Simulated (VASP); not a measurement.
# YGe (Cmcm) in VASP: a series of runs

The runs below take YGe through single point, with PBEsol.

Program: VASP 6.6.1. These are calculated values, not measurements. Logs are shortened: lines on timing, memory, paths and dates and some standing lists are left out, and cuts for length are marked.

## Step 1: The cell of the first run

The structure is orthorhombic, space group Cmcm (No. 63). Conventional cell: a = 4.183 Å, b = 10.470 Å, c = 3.859 Å, α = 90.00°, β = 90.00°, γ = 90.00°. Y (site symmetry m2m) has 7 Ge at 2.90 to 3.14 Å and 8 Y at 3.50 to 3.86 Å within 3.9 Å. Within 3.4 Å of Ge (site symmetry m2m) lie 2 Ge at 2.61 Å and 7 Y at 2.90 to 3.14 Å.

## Step 2: Single point, PBEsol (21.13 Å³/atom)

INCAR reads:

```
PREC = Accurate ; ENCUT = 520
EDIFF = 1E-6 ; ISMEAR = 0
SIGMA = 0.05 ; LREAL = F
LASPH = T ; NELM = 100
ALGO = Normal ; ISIF = 2
LWAVE = F ; LCHARG = F
GGA = PS ; NBANDS = 33
```

KPOINTS reads:

```
regular mesh
0
Gamma
  8 8 8
```

POSCAR reads:

```
YGe
1.0
    2.0917459840     -5.2350855387      0.0000000000
    2.0917459840      5.2350855387      0.0000000000
    0.0000000000      0.0000000000      3.8586862898
Y Ge
2 2
Direct
    0.8606499441      0.1393500559      0.2500000000
    0.1393500559      0.8606499441      0.7500000000
    0.5839540913      0.4160459087      0.2500000000
    0.4160459087      0.5839540913      0.7500000000
```

Potentials or basis: VASP PAW PBE potentials, release 64 (Y_sv, Ge_d).

Command:

```sh
$ cat potpaw_PBE.64/Y_sv/POTCAR potpaw_PBE.64/Ge_d/POTCAR > POTCAR
$ mpirun -np 1 vasp_std > vasp.out
```

OUTCAR:

```text
PREC = Accurate
   ENCUT = 520
   EDIFF = 1E-6
   ISMEAR = 0
   LREAL = F
   LASPH = T
   NELM = 100
   ISIF = 2
   GGA = PS

 ion  position               nearest neighbor table
   1  0.861  0.139  0.250-   3 2.90   4 2.90   4 2.90   4 2.90   4 2.90   3 3.14   3 3.14   2 3.50
                             2 3.50   2 3.67   2 3.67   2 3.67   2 3.67
   2  0.139  0.861  0.750-   4 2.90   3 2.90   3 2.90   3 2.90   3 2.90   4 3.14   4 3.14   1 3.50
                             1 3.50   1 3.67   1 3.67   1 3.67   1 3.67
   3  0.584  0.416  0.250-   4 2.61   4 2.61   1 2.90   2 2.90   2 2.90   2 2.90   2 2.90   1 3.14
                             1 3.14
   4  0.416  0.584  0.750-   3 2.61   3 2.61   2 2.90   1 2.90   1 2.90   1 2.90   1 2.90   2 3.14
                             2 3.14

  LATTYP: Found a base centered orthorhombic cell.
 ALAT       =     4.1834919680
 B/A-ratio  =     2.5027348343
 C/A-ratio  =     0.9223601526

  Lattice vectors:

 A1 = (   2.0917459840,  -5.2350855387,   0.0000000000)
 A2 = (   2.0917459840,   5.2350855387,   0.0000000000)
 A3 = (   0.0000000000,   0.0000000000,   3.8586862898)

Analysis of symmetry for initial positions (statically):
=====================================================================
 Subroutine PRICEL returns:
 Original cell was already a primitive cell.

 Routine SETGRP: Setting up the symmetry group for a
 base centered orthorhombic supercell.

 Subroutine GETGRP returns: Found  8 space group operations
 (whereof  4 operations were pure point group operations)
 out of a pool of  8 trial point group operations.

The static configuration has the point symmetry C_2h.
 The point group associated with its full space group is D_2h.

Analysis of symmetry for dynamics (positions and initial velocities):
=====================================================================
 Subroutine PRICEL returns:
 Original cell was already a primitive cell.

 Routine SETGRP: Setting up the symmetry group for a
 base centered orthorhombic supercell.

 Subroutine GETGRP returns: Found  8 space group operations
 (whereof  4 operations were pure point group operations)
 out of a pool of  8 trial point group operations.

The dynamic configuration has the point symmetry C_2h.
 The point group associated with its full space group is D_2h.

 Subroutine INISYM returns: Found  8 space group operations
 (whereof  4 operations are pure point group operations),
 and found     1 'primitive' translations

----------------------------------------------------------------------------------------

                                     Primitive cell

  volume of cell :      84.5089

  direct lattice vectors                    reciprocal lattice vectors
     2.091745984 -5.235085539  0.000000000     0.239034760 -0.095509423  0.000000000
     2.091745984  5.235085539  0.000000000     0.239034760  0.095509423  0.000000000
     0.000000000  0.000000000  3.858686290     0.000000000  0.000000000  0.259155558

  length of vectors
     5.637510254  5.637510254  3.858686290     0.257409531  0.257409531  0.259155558

  position of ions in fractional coordinates (direct lattice)
     0.860649944  0.139350056  0.250000000
     0.139350056  0.860649944  0.750000000
     0.583954091  0.416045909  0.250000000
     0.416045909  0.583954091  0.750000000

  ion indices of the primitive-cell ions
   primitive index   ion index
                 1           1
                 2           2
                 3           3
                 4           4

----------------------------------------------------------------------------------------

 KPOINTS: regular mesh

Automatic generation of k-mesh.
 Grid dimensions read from file:
 generate k-points for:    8    8    8

 Generating k-lattice:

  Cartesian coordinates                     Fractional coordinates (reciprocal lattice)
     0.029879345 -0.011938678  0.000000000     0.125000000  0.000000000  0.000000000
     0.029879345  0.011938678  0.000000000     0.000000000  0.125000000  0.000000000
     0.000000000  0.000000000  0.032394445     0.000000000  0.000000000  0.125000000

  Length of vectors
     0.032176191  0.032176191  0.032394445

  Shift w.r.t. Gamma in fractional coordinates (k-lattice)
     0.000000000  0.000000000  0.000000000

 Subroutine IBZKPT returns following result:
 ===========================================

 Found    105 irreducible k-points:

 Following reciprocal coordinates:
            Coordinates               Weight
  0.000000  0.000000  0.000000      1.000000
  0.125000  0.000000  0.000000      4.000000
  0.250000  0.000000  0.000000      4.000000
  0.375000  0.000000  0.000000      4.000000
  0.500000  0.000000  0.000000      2.000000
  0.125000  0.125000  0.000000      2.000000
[... 16 lines left out ...]
  0.125000  0.000000  0.125000      8.000000
  0.250000  0.000000  0.125000      8.000000
 [... further k-points ...]
   k-points           NKPTS =    105   k-points in BZ     NKDIM =    105   number of bands    NBANDS=     33
   number of dos      NEDOS =    301   number of ions     NIONS =      4
   total plane-waves  NPLWV =  52920
   dimension x,y,z NGX =    42 NGY =   42 NGZ =   30
   dimension x,y,z NGXF=    84 NGYF=   84 NGZF=   60
   ions per type =               2   2
   NGX,Y,Z   is equivalent  to a cutoff of  12.39, 12.39, 12.93 a.u.
   NGXF,Y,Z  is equivalent  to a cutoff of  24.77, 24.77, 25.85 a.u.
 SYSTEM =  unknown system
   PREC   = accura    normal or accurate (medium, high low for compatibility)
   ISTART =      0    job   : 0-new  1-cont  2-samecut
   ICHARG =      2    charge: 1-file 2-atom 10-const
   ISPIN  =      1    spin polarized calculation?
   LNONCOLLINEAR =      F non collinear calculations
   LSORBIT =      F    spin-orbit coupling
   LASPH  =      T    aspherical Exc in radial PAW
   ENCUT  =  520.0 eV  38.22 Ry    6.18 a.u.  10.48 10.48  7.17*2*pi/ulx,y,z
   NELM   =    100;   NELMIN=  2; NELMDL= -5     # of ELM steps
   EDIFF  = 0.1E-05   stopping-criterion for ELM
   LREAL  =      F    real-space projection
   EDIFFG = 0.1E-04   stopping-criterion for IOM
   NSW    =      0    number of steps for IOM
   IBRION =     -1    ionic relax: 0-MD 1-quasi-New 2-CG
   NFREE  =      0    steps in history (QN), initial steepest desc. (CG)
   ISIF   =      2    stress and relaxation
   ISYM   =      2    0-nonsym 1-usesym 2-fastsym
   POTIM  = 0.5000    time-step for ionic-motion
   TEBEG  =    0.0;   TEEND  =   0.0 temperature during run
   PSTRESS=    0.0 pullay stress
   NELECT =      50.0000    total number of electrons
   NUPDOWN=      -1.0000    fix difference up-down
   EMIN   =  10.00;   EMAX   =-10.00  energy-range for DOS
   EFERMI =   0.00;   METHOD = LEGACY
   ISMEAR =     0;   SIGMA  =   0.05  broadening in eV -4-tet -1-fermi 0-gaus
   EFERMI_NEDOS =   21; number of points for ismear=-14 and -15
   IALGO  =     38    algorithm
   IMIX   =      4    mixing-type and parameters
     AMIX     =   0.40;   BMIX     =  1.00
     AMIX_MAG =   1.60;   BMIX_MAG =  1.00
  volume/ion in A,a.u.               =      21.13       142.57
  Fermi-wavevector in a.u.,A,eV,Ry     =   1.374350  2.597145 25.699210  1.888839
  Thomas-Fermi vector in A             =   2.499785
   LORBIT       =      0    0 simple, 1 ext, 2 COOP (PROOUT), +10 PAW based schemes
   GGA     = PS    functional components
   LHFCALC =     F    Hartree Fock is set to
   AEXX    =    0.0000 exact exchange contribution
   IVDW    =     0    specifies the selected vdW correction
   LEPSILON=     F    determine dielectric tensor
   LRPA    =     F    only Hartree local field effects (RPA)
 non-spin polarized calculation
 Gauss-broadening in eV      SIGMA  =   0.05
  energy-cutoff  :      520.00
  volume of cell :       84.51
 maximum number of plane-waves:      2291
 NGX is ok and might be reduce to    42
   NGX = 21   NGY = 21   NGZ = 15

 number of electron      50.0000009 magnetization

 Free energy of the ion-electron system (eV)
  ---------------------------------------------------
  ext. energy  EPLUGINS =         0.00000000
  ---------------------------------------------------
  free energy    TOTEN  =       -27.36422461 eV

  energy without entropy =      -27.36203236  energy(sigma->0) =      -27.36312848

 E-fermi :   5.5174     XC(G=0): -11.1110

 val. band max:        5.4942827121   @ k =   0.5000   0.1250   0.1250
 cond. band min:       5.5342562118   @ k =   0.3750   0.0000   0.1250
 fundamental gap:      0.0399734997
 Fermi energy:         5.5173936391

 k-point     1 :       0.0000    0.0000    0.0000
  band No.  band energies     occupation
      1     -36.5686      2.00000
      2     -36.5004      2.00000
      3     -18.7397      2.00000
      4     -18.6887      2.00000
      5     -18.6275      2.00000
      6     -18.6166      2.00000
[... 25 lines left out ...]
     32       8.7421      0.00000
     33       9.3522      0.00000

 k-point     2 :       0.1250    0.0000    0.0000
  band No.  band energies     occupation
      1     -36.5660      2.00000
      2     -36.5018      2.00000
      3     -18.7395      2.00000
      4     -18.6922      2.00000
      5     -18.6315      2.00000
      6     -18.6155      2.00000
[... 25 lines left out ...]
     32       9.4078      0.00000
     33       9.7399      0.00000

 k-point     3 :       0.2500    0.0000    0.0000
  band No.  band energies     occupation
      1     -36.5592      2.00000
      2     -36.5059      2.00000
      3     -18.7388      2.00000
      4     -18.7000      2.00000
      5     -18.6411      2.00000
      6     -18.6129      2.00000
[... 25 lines left out ...]
     32      10.2840      0.00000
     33      10.8363      0.00000

 k-point     4 :       0.3750    0.0000    0.0000
  band No.  band energies     occupation
      1     -36.5509      2.00000
      2     -36.5114      2.00000
      3     -18.7380      2.00000
      4     -18.7071      2.00000
      5     -18.6505      2.00000
      6     -18.6099      2.00000
[... 673 lines left out ...]
     32       9.3777      0.00000
     33      10.1315      0.00000

 k-point    23 :       0.1250    0.0000    0.1250
  band No.  band energies     occupation
      1     -36.5622      2.00000
      2     -36.5028      2.00000
      3     -18.7349      2.00000
      4     -18.6867      2.00000
      5     -18.6370      2.00000
      6     -18.6175      2.00000
[... 25 lines left out ...]
     32       9.2945      0.00000
     33      10.1816      0.00000

 k-point    24 :       0.2500    0.0000    0.1250
  band No.  band energies     occupation
      1     -36.5558      2.00000
      2     -36.5066      2.00000
      3     -18.7346      2.00000
      4     -18.6938      2.00000
      5     -18.6417      2.00000
      6     -18.6151      2.00000
[... 25 lines left out ...]
     32      10.3021      0.00000
     33      10.4571      0.00000

 [... further k-points ...]

------------------------ aborting loop because EDIFF is reached ----------------------------------------

  FORCE on cell =-STRESS in cart. coord.  units (eV):
  Direction    XX          YY          ZZ          XY          YZ          ZX
  --------------------------------------------------------------------------------------
  -------------------------------------------------------------------------------------
  Total        2.0444117      2.0495936      2.0453229      0.0000000     -0.0000000      0.0000000
  in kB       38.7593738     38.8576149     38.7766489      0.0000000     -0.0000000      0.0000000
  external PRESSURE =      38.7978792 kB  Pullay stress =       0.0000000 kB

 VOLUME and BASIS-vectors are now :
 -----------------------------------------------------------------------------
  energy-cutoff  :      520.00
  volume of cell :       84.51
      direct lattice vectors                 reciprocal lattice vectors
     2.091745984 -5.235085539  0.000000000     0.239034760 -0.095509423  0.000000000
     2.091745984  5.235085539  0.000000000     0.239034760  0.095509423  0.000000000
     0.000000000  0.000000000  3.858686290     0.000000000  0.000000000  0.259155558

 POSITION                                       TOTAL-FORCE (eV/Angst)
 -----------------------------------------------------------------------------------
      2.09175     -3.77607      0.96467         0.000000      0.001332      0.000000
      2.09175      3.77607      2.89401         0.000000     -0.001332      0.000000
      2.09175     -0.87901      0.96467         0.000000     -0.008266     -0.000000
      2.09175      0.87901      2.89401         0.000000      0.008266      0.000000
 -----------------------------------------------------------------------------------
    total drift:                                0.000000     -0.000000      0.000000

  FREE ENERGIE OF THE ION-ELECTRON SYSTEM (eV)
  ---------------------------------------------------
  free  energy   TOTEN  =       -27.3642246053 eV

  energy  without entropy=      -27.3620323550  energy(sigma->0) =      -27.36312848
```

Run time: 11 min. Hardware: 1 thread of Oxide Virtual Turin-like, shared host; peak memory 0.38 GiB.

What came out:

```yaml
Free_energy: -27.3642 eV
Pressure: 3.9 GPa
Largest_force: 0.008 eV/Å
Band_gap_on_the_k_mesh: zero (bands 25 and 26 overlap by 1.74 eV)
```

Forces on the atoms (eV/Å):
```
Y    0.000  0.001  0.000
Y    0.000 -0.001  0.000
Ge   0.000 -0.008  0.000
Ge   0.000  0.008  0.000
```

Caveat: the cell stands under pressure; the PAW data sets were made with another functional, which shifts forces and pressure a little.

[end of part 1 of 2]
